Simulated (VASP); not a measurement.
All values below come from PBEsol GGA, VASP's PBE PAW potentials (set 64) (plane waves; VASP).

VASP input:

INCAR:
```
SYSTEM  =  InBi
PREC  =  Accurate; ENCUT  =  300; LREAL  =  F
LASPH  =  T
EDIFF  =  1E-6; NELM  =  100; ALGO  =  Normal
LMAXMIX  =  4
ISMEAR  =  0; SIGMA  =  0.05
GGA  =  PS
ISIF  =  2
LWAVE  =  F; LCHARG  =  F
```

File POSCAR:
```
InBi
4.8196110
  1.0000000000   0.0000000000   0.0000000000
 -0.4999998963   0.8660252871   0.0000000000
  0.0000000000   0.0000000000   2.9047987483
In Bi
1 1
Direct
  0.6620860000   0.3305200000   0.4999210000
  0.3379140000   0.6694800000   0.5000790000
```

### KPOINTS
```
Regular mesh
0
G
5 5 1
0 0 0
```

POTCAR, in this order: In_d Bi_d (PBE.64 set). Program: vasp_std.

What VASP printed:

### OUTCAR
```
 ion  position               nearest neighbor table
   1  0.662  0.331  0.500-   2 2.76   2 2.77   2 2.82
   2  0.338  0.669  0.500-   1 2.76   1 2.77   1 2.82
  LATTYP: Found a hexagonal cell.
 ALAT       =     4.8196110000
 C/A-ratio  =     2.9047987483
 Subroutine PRICEL returns:
 Original cell was already a primitive cell.
 Subroutine GETGRP returns: Found  1 space group operations
The static configuration has the point symmetry C_1 .
The dynamic configuration has the point symmetry C_1 .
 Subroutine INISYM returns: Found  1 space group operations
 Subroutine IBZKPT returns following result:
 Found     13 irreducible k-points:

 Following reciprocal coordinates:
            Coordinates               Weight
  0.000000  0.000000  0.000000      1.000000
  0.200000  0.000000  0.000000      2.000000
  0.000000  0.200000  0.000000      2.000000
 -0.200000  0.200000  0.000000      2.000000
  0.400000  0.000000  0.000000      2.000000
  0.000000  0.400000  0.000000      2.000000
 -0.400000  0.400000  0.000000      2.000000
  0.200000  0.200000  0.000000      2.000000
 -0.200000  0.400000  0.000000      2.000000
 -0.400000  0.200000  0.000000      2.000000
  0.400000  0.200000  0.000000      2.000000
 -0.200000 -0.400000  0.000000      2.000000
  0.400000  0.400000  0.000000      2.000000
   k-points           NKPTS =     13   k-points in BZ     NKDIM =     13   number of bands    NBANDS=     18
   number of dos      NEDOS =    301   number of ions     NIONS =      2
   total plane-waves  NPLWV =  62720
   dimension x,y,z NGX =    28 NGY =   28 NGZ =   80
   dimension x,y,z NGXF=    56 NGYF=   56 NGZF=  160
   ions per type =               1   1
   PREC   = accura    normal or accurate (medium, high low for compatibility)
   ISTART =      0    job   : 0-new  1-cont  2-samecut
   ICHARG =      2    charge: 1-file 2-atom 10-const
   ISPIN  =      1    spin polarized calculation?
   LNONCOLLINEAR =      F non collinear calculations
   LSORBIT =      F    spin-orbit coupling
   INIWAV =      1    electr: 0-lowe 1-rand  2-diag
   ENCUT  =  300.0 eV  22.05 Ry    4.70 a.u.   6.81  6.81 19.77*2*pi/ulx,y,z
   NELM   =    100;   NELMIN=  2; NELMDL= -5     # of ELM steps
   EDIFF  = 0.1E-05   stopping-criterion for ELM
   LREAL  =      F    real-space projection
   NLSPLINE    = F    spline interpolate recip. space projectors
   LMAXMIX     =    4 max onsite mixed and CHGCAR
   VOSKOWN=      0    Vosko Wilk Nusair interpolation
   EDIFFG = 0.1E-04   stopping-criterion for IOM
   NSW    =      0    number of steps for IOM
   NBLOCK =      1;   KBLOCK =      1    inner block; outer block
   IBRION =     -1    ionic relax: 0-MD 1-quasi-New 2-CG
   NFREE  =      0    steps in history (QN), initial steepest desc. (CG)
   ISIF   =      2    stress and relaxation
   ISYM   =      2    0-nonsym 1-usesym 2-fastsym
   TEIN   =    0.0    initial temperature
   TEBEG  =    0.0;   TEEND  =   0.0 temperature during run
   SMASS  =  -3.00    Nose mass-parameter (am)
   PSTRESS=    0.0 pullay stress
   NELECT =      28.0000    total number of electrons
   EFERMI =   0.00;   METHOD = LEGACY
   ISMEAR =     0;   SIGMA  =   0.05  broadening in eV -4-tet -1-fermi 0-gaus
   IALGO  =     38    algorithm
   LDIAG  =      T    sub-space diagonalisation (order eigenvalues)
   IMIX   =      4    mixing-type and parameters
     AMIX     =   0.40;   BMIX     =  1.00
     AMIX_MAG =   1.60;   BMIX_MAG =  1.00
     AMIN     =   0.10
   GGA     = PS    functional components
   VOSKOWN =     0    Vosko Wilk Nusair interpolation
   LHFCALC =     F    Hartree Fock is set to
   LHFONE  =     F    Hartree Fock one center treatment
   AEXX    =    0.0000 exact exchange contribution
...
```

OSZICAR:
```
       N       E                     dE             d eps       ncg     rms          rms(c)
DAV:   1     0.174088857017E+03    0.17409E+03   -0.10527E+04   636   0.835E+02
DAV:   2     0.558414024218E+01   -0.16850E+03   -0.16633E+03   490   0.306E+02
DAV:   3    -0.601117462348E+01   -0.11595E+02   -0.11536E+02   580   0.104E+02
DAV:   4    -0.627348619576E+01   -0.26231E+00   -0.26224E+00   568   0.179E+01
DAV:   5    -0.628525783023E+01   -0.11772E-01   -0.11771E-01   736   0.277E+00    0.318E+00
DAV:   6    -0.612713086447E+01    0.15813E+00   -0.33016E-01   602   0.688E+00    0.167E+00
DAV:   7    -0.610009394345E+01    0.27037E-01   -0.14996E-01   700   0.314E+00    0.376E-01
DAV:   8    -0.609971731796E+01    0.37663E-03   -0.17076E-02   600   0.173E+00    0.262E-01
DAV:   9    -0.610012114815E+01   -0.40383E-03   -0.17761E-03   636   0.398E-01    0.732E-02
DAV:  10    -0.610006539668E+01    0.55751E-04   -0.44993E-04   552   0.230E-01    0.299E-02
DAV:  11    -0.610003691308E+01    0.28484E-04   -0.64568E-05   592   0.637E-02    0.160E-02
DAV:  12    -0.610002044371E+01    0.16469E-04   -0.19545E-04   482   0.523E-02    0.183E-02
DAV:  13    -0.610014202303E+01   -0.12158E-03   -0.20142E-05   414   0.308E-02    0.897E-03
DAV:  14    -0.610026132216E+01   -0.11930E-03   -0.19811E-05   408   0.194E-02    0.370E-03
DAV:  15    -0.610034005253E+01   -0.78730E-04   -0.67968E-06   406   0.170E-02    0.331E-03
DAV:  16    -0.610036503859E+01   -0.24986E-04   -0.83442E-07   436   0.902E-03    0.206E-03
DAV:  17    -0.610038569545E+01   -0.20657E-04   -0.72144E-07   410   0.465E-03    0.458E-04
DAV:  18    -0.610038840694E+01   -0.27115E-05   -0.72220E-08   336   0.228E-03    0.358E-04
DAV:  19    -0.610038903579E+01   -0.62885E-06   -0.31087E-08   332   0.125E-03
   1 F= -.61003890E+01 E0= -.60984473E+01  d E =-.388353E-02
```

File OUTCAR:
```
------------------------ aborting loop because EDIFF is reached ----------------------------------------
  FORCE on cell =-STRESS in cart. coord.  units (eV):
  Direction    XX          YY          ZZ          XY          YZ          ZX
  --------------------------------------------------------------------------------------
  Total        0.2981557      0.6631603     -0.1904137     -0.2368645     -0.0004189     -0.0005160
  in kB        1.6961769      3.7726501     -1.0832437     -1.3474977     -0.0023832     -0.0029356
  external PRESSURE =       1.4618611 kB  Pullay stress =       0.0000000 kB
  volume of cell :      281.63
      direct lattice vectors                 reciprocal lattice vectors
     4.819611000  0.000000000  0.000000000     0.207485625  0.119791873  0.000000000
    -2.409805000  4.173905000  0.000000000     0.000000000  0.239583795  0.000000000
     0.000000000  0.000000000 14.000000000     0.000000000  0.000000000  0.071428571
 POSITION                                       TOTAL-FORCE (eV/Angst)
 -----------------------------------------------------------------------------------
      2.39451      1.37956      6.99889         0.232246      0.182788     -0.004506
      0.01530      2.79435      7.00111        -0.232246     -0.182788      0.004506
 -----------------------------------------------------------------------------------
    total drift:                               -0.000298     -0.000579      0.000104
  FREE ENERGIE OF THE ION-ELECTRON SYSTEM (eV)
  ---------------------------------------------------
  free  energy   TOTEN  =        -6.1003890358 eV

  energy  without entropy=       -6.0965055010  energy(sigma->0) =       -6.09844727
```
(Selected blocks of OUTCAR.)

OUTCAR:
```
 val. band max:       -2.3547712794   @ k =  -0.2000  -0.4000   0.0000

 cond. band min:      -1.5673921422   @ k =   0.2000   0.0000   0.0000


 Fermi energy:        -2.3317005949

 k-point     1 :       0.0000    0.0000    0.0000
  band No.  band energies     occupation
      1     -24.5550      2.00000
      2     -24.5526      2.00000
      3     -24.3723      2.00000
      4     -24.3657      2.00000
      5     -24.3656      2.00000
      6     -17.0859      2.00000
      7     -17.0439      2.00000
      8     -17.0370      2.00000
      9     -16.9539      2.00000
     10     -16.9522      2.00000
     11     -13.3094      2.00000
     12      -4.2106      2.00000
     13      -3.8449      2.00000
     14      -3.0848      2.00000
     15      -2.9050      2.00000
     16       1.2300      0.00000
     17       1.3996      0.00000
     18       1.4554      0.00000

 k-point     2 :       0.2000    0.0000    0.0000
  band No.  band energies     occupation
      1     -24.5566      2.00000
      2     -24.5555      2.00000
      3     -24.3726      2.00000
      4     -24.3659      2.00000
      5     -24.3636      2.00000
      6     -17.0993      2.00000
      7     -17.0271      2.00000
      8     -17.0162      2.00000
      9     -16.9558      2.00000
     10     -16.9535      2.00000
     11     -13.1060      2.00000
     12      -6.0437      2.00000
     13      -3.5725      2.00000
     14      -3.5335      2.00000
     15      -1.5674      0.00000
     16       1.2955      0.00000
     17       1.4735      0.00000
     18       1.8862      0.00000

 k-point     3 :       0.0000    0.2000    0.0000
  band No.  band energies     occupation
      1     -24.5593      2.00000
      2     -24.5539      2.00000
      3     -24.3725      2.00000
      4     -24.3659      2.00000
      5     -24.3634      2.00000
      6     -17.0907      2.00000
      7     -17.0279      2.00000
      8     -17.0186      2.00000
      9     -16.9578      2.00000
...
```

At this cut-off the stress carries a Pulay error, which pulls relaxed volumes low. The cell holds a wide vacuum, so values per volume refer to the whole cell. Unless said otherwise, spin-orbit coupling is left out, though it shifts the bands of the heavy elements here.

The cell is a hypothetical, nearly flat sheet with vacuum, with its atoms displaced and not relaxed. It comes out as a metal: band 15 is filled at Γ but empty at the next k-point, so the printed valence and conduction band edges don't bound a gap. The 5 × 5 mesh is coarse for a metal's Fermi level.
